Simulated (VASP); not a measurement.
Elastic constants (GPa) of a crystal from PBEsol GGA, VASP's PBE PAW potentials (set 64) (VASP):

```json
[
 {"": "xx", "xx": "372.2", "yy": "127.8", "zz": "166.8", "yz": "0.0", "xz": "0.0", "xy": "0.0"},
 {"": "yy", "xx": "127.8", "yy": "372.2", "zz": "166.8", "yz": "0.0", "xz": "0.0", "xy": "0.0"},
 {"": "zz", "xx": "166.8", "yy": "166.8", "zz": "522.4", "yz": "0.0", "xz": "0.0", "xy": "0.0"},
 {"": "yz", "xx": "0.0", "yy": "0.0", "zz": "0.0", "yz": "184.5", "xz": "0.0", "xy": "0.0"},
 {"": "xz", "xx": "0.0", "yy": "0.0", "zz": "0.0", "yz": "0.0", "xz": "184.5", "xy": "0.0"},
 {"": "xy", "xx": "0.0", "yy": "0.0", "zz": "0.0", "yz": "0.0", "xz": "0.0", "xy": "122.2"}
]
```

Finite-difference elastic constants of metals are sensitive to mesh and smearing; shear constants can be off by tens of GPa.

Work out the Voigt, Reuss and Hill moduli, Young's modulus and Poisson's ratio.

All eigenvalues are positive (smallest 122.2 GPa), so the crystal is stable. K_V = (C11+C22+C33+2(C12+C13+C23))/9 = (1266.8 + 2×461.4)/9 = 243.3 GPa; G_V = (1266.8 − 461.4 + 3×491.2)/15 = 151.9 GPa. From the compliances, K_R = 234.2 GPa and G_R = 145.7 GPa. Hill: K = 238.8 GPa, G = 148.8 GPa, E = 9KG/(3K+G) = 369.7 GPa, ν = (3K−2G)/(2(3K+G)) = 0.242. K/G = 1.60, below Pugh's 1.75; universal anisotropy A^U = 0.25.

With a density of 7.46 g/cm³, what are the mean sound speeds?

v_l = √((K+4G/3)/ρ) = 7.65 km/s and v_t = √(G/ρ) = 4.47 km/s. The crystal is MoP (relaxed from the WC structure, space group P-6m2), hexagonal.

The structure was generated: MoP was put into the WC type (P-6m2), which need not be its known phase. It was relaxed first, which changed the volume by -9 %. The electron count is odd and the run is not spin-polarised, which forces a metal.
